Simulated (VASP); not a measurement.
Method: PBE GGA, VASP's PBE PAW potentials (set 64) (plane waves; VASP).

VASP input:

INCAR:
```
SYSTEM = HgTe
PREC = Accurate
ENCUT = 500
EDIFF = 1E-6
NELM = 100
ALGO = Normal
LREAL = .FALSE.
LASPH = .TRUE.
ISMEAR = 1
SIGMA = 0.1
GGA = PE
LMAXMIX = 6
LWAVE = .FALSE.
LCHARG = .FALSE.
IBRION = 2
ISIF = 3
NSW = 40
EDIFFG = -0.02
PSTRESS = 50
```

### POSCAR
```
HgTe
1
   -0.0000000000     3.2077206841     3.2077206841
    3.2077206841    -0.0000000000     3.2077206841
    3.2077206841     3.2077206841     0.0000000000
Hg Te
1 1
Direct
  0.0000000000   0.0000000000   0.0000000000
  0.2500000000   0.2500000000   0.2500000000
```

### KPOINTS
```
Automatic mesh
0
Gamma
10 10 10
0 0 0
```

POTCAR, in this order: Hg Te (PBE.64 set). Program: vasp_std.

Output

### OUTCAR
```
 ion  position               nearest neighbor table
   1  0.000  0.000  0.000-   2 2.78   2 2.78   2 2.78   2 2.78
   2  0.250  0.250  0.250-   1 2.78   1 2.78   1 2.78   1 2.78
  LATTYP: Found a face centered cubic cell.
 ALAT       =     6.4154413682
 Subroutine PRICEL returns:
 Original cell was already a primitive cell.
 Subroutine GETGRP returns: Found 24 space group operations
The static configuration has the point symmetry T_d .
The dynamic configuration has the point symmetry T_d .
 Subroutine INISYM returns: Found 24 space group operations
 Subroutine IBZKPT returns following result:
 Found     47 irreducible k-points:

 Following reciprocal coordinates:
            Coordinates               Weight
  0.000000  0.000000  0.000000      1.000000
  0.100000  0.000000  0.000000      8.000000
  0.200000  0.000000  0.000000      8.000000
  0.300000  0.000000  0.000000      8.000000
  0.400000  0.000000  0.000000      8.000000
  0.500000  0.000000  0.000000      4.000000
  0.100000  0.100000  0.000000      6.000000
  0.200000  0.100000  0.000000     24.000000
  0.300000  0.100000  0.000000     24.000000
  0.400000  0.100000  0.000000     24.000000
  0.500000  0.100000  0.000000     24.000000
 -0.400000  0.100000  0.000000     24.000000
 -0.300000  0.100000  0.000000     24.000000
 -0.200000  0.100000  0.000000     24.000000
 -0.100000  0.100000  0.000000     12.000000
  0.200000  0.200000  0.000000      6.000000
  0.300000  0.200000  0.000000     24.000000
  0.400000  0.200000  0.000000     24.000000
  0.500000  0.200000  0.000000     24.000000
 -0.400000  0.200000  0.000000     24.000000
 -0.300000  0.200000  0.000000     24.000000
 -0.200000  0.200000  0.000000     12.000000
  0.300000  0.300000  0.000000      6.000000
  0.400000  0.300000  0.000000     24.000000
  0.500000  0.300000  0.000000     24.000000
 -0.400000  0.300000  0.000000     24.000000
 -0.300000  0.300000  0.000000     12.000000
  0.400000  0.400000  0.000000      6.000000
  0.500000  0.400000  0.000000     24.000000
 -0.400000  0.400000  0.000000     12.000000
  0.500000  0.500000  0.000000      3.000000
  0.300000  0.200000  0.100000     24.000000
  0.400000  0.200000  0.100000     48.000000
  0.500000  0.200000  0.100000     48.000000
 -0.400000  0.200000  0.100000     24.000000
  0.400000  0.300000  0.100000     24.000000
  0.500000  0.300000  0.100000     48.000000
 -0.400000  0.300000  0.100000     48.000000
 -0.300000  0.300000  0.100000     48.000000
 -0.200000  0.300000  0.100000     24.000000
   k-points           NKPTS =     47   k-points in BZ     NKDIM =     47   number of bands    NBANDS=     13
   number of dos      NEDOS =    301   number of ions     NIONS =      2
   total plane-waves  NPLWV =  46656
   dimension x,y,z NGX =    36 NGY =   36 NGZ =   36
   dimension x,y,z NGXF=    72 NGYF=   72 NGZF=   72
   ions per type =               1   1
   PREC   = accura    normal or accurate (medium, high low for compatibility)
   ISTART =      0    job   : 0-new  1-cont  2-samecut
   ICHARG =      2    charge: 1-file 2-atom 10-const
   ISPIN  =      1    spin polarized calculation?
   LNONCOLLINEAR =      F non collinear calculations
   LSORBIT =      F    spin-orbit coupling
   INIWAV =      1    electr: 0-lowe 1-rand  2-diag
   ENCUT  =  500.0 eV  36.75 Ry    6.06 a.u.   8.27  8.27  8.27*2*pi/ulx,y,z
   NELM   =    100;   NELMIN=  2; NELMDL= -5     # of ELM steps
   EDIFF  = 0.1E-05   stopping-criterion for ELM
   LREAL  =      F    real-space projection
   NLSPLINE    = F    spline interpolate recip. space projectors
   LMAXMIX     =    6 max onsite mixed and CHGCAR
...
```

OSZICAR:
```
       N       E                     dE             d eps       ncg     rms          rms(c)
DAV:   1     0.109493512092E+03    0.10949E+03   -0.80861E+03  1222   0.117E+03
DAV:   2     0.749503142826E+00   -0.10874E+03   -0.10348E+03  1352   0.267E+02
DAV:   3    -0.371569056786E+01   -0.44652E+01   -0.44484E+01  1502   0.562E+01
DAV:   4    -0.375956653922E+01   -0.43876E-01   -0.43868E-01  1679   0.518E+00
DAV:   5    -0.375979081708E+01   -0.22428E-03   -0.22428E-03  1477   0.308E-01    0.838E+00
DAV:   6    -0.355231889996E+01    0.20747E+00   -0.50683E-01  1422   0.107E+01    0.653E+00
DAV:   7    -0.354477919006E+01    0.75397E-02   -0.12091E-01  1370   0.280E+00    0.228E+00
DAV:   8    -0.354375521063E+01    0.10240E-02   -0.13341E-02  1292   0.159E+00    0.649E-01
DAV:   9    -0.354378502475E+01   -0.29814E-04   -0.87835E-04  1407   0.379E-01    0.164E-01
DAV:  10    -0.354381345453E+01   -0.28430E-04   -0.98605E-05  1383   0.989E-02    0.565E-02
DAV:  11    -0.354382976926E+01   -0.16315E-04   -0.47954E-05  1337   0.659E-02    0.486E-02
DAV:  12    -0.354382715095E+01    0.26183E-05   -0.62731E-06  1402   0.287E-02    0.228E-02
DAV:  13    -0.354382690561E+01    0.24535E-06   -0.80123E-07   911   0.555E-03
   1 F= -.14837708E+01 E0= -.14838488E+01  d E =-.148377E+01
```

File OUTCAR:
```
------------------------ aborting loop because EDIFF is reached ----------------------------------------
  FORCE on cell =-STRESS in cart. coord.  units (eV):
  Direction    XX          YY          ZZ          XY          YZ          ZX
  --------------------------------------------------------------------------------------
  Total        2.0478288      2.0478288      2.0478288     -0.0000000      0.0000000      0.0000000
  in kB       49.7032274     49.7032274     49.7032274     -0.0000000      0.0000000      0.0000000
  external PRESSURE =      -0.2967726 kB  Pullay stress =      50.0000000 kB
  volume of cell :       66.01
      direct lattice vectors                 reciprocal lattice vectors
     0.000000000  3.207720684  3.207720684    -0.155873921  0.155873921  0.155873921
     3.207720684  0.000000000  3.207720684     0.155873921 -0.155873921  0.155873921
     3.207720684  3.207720684  0.000000000     0.155873921  0.155873921 -0.155873921
 POSITION                                       TOTAL-FORCE (eV/Angst)
 -----------------------------------------------------------------------------------
      0.00000      0.00000      0.00000        -0.000000     -0.000000     -0.000000
      1.60386      1.60386      1.60386         0.000000      0.000000      0.000000
 -----------------------------------------------------------------------------------
    total drift:                               -0.000000     -0.000000     -0.000000
  FREE ENERGIE OF THE ION-ELECTRON SYSTEM (eV)
  ---------------------------------------------------
  free  energy   TOTEN  =        -3.5438269056 eV

  energy  without entropy=       -3.5440608027  energy(sigma->0) =       -3.54390487
  enthalpy is  TOTEN    =        -1.4837707867 eV   P V=        2.0600561189

 reached required accuracy - stopping structural energy minimisation
```
(Selected blocks of OUTCAR.)

The compound is HgTe in the zinc blende structure. It was relaxed first under an external pressure of 5 GPa.
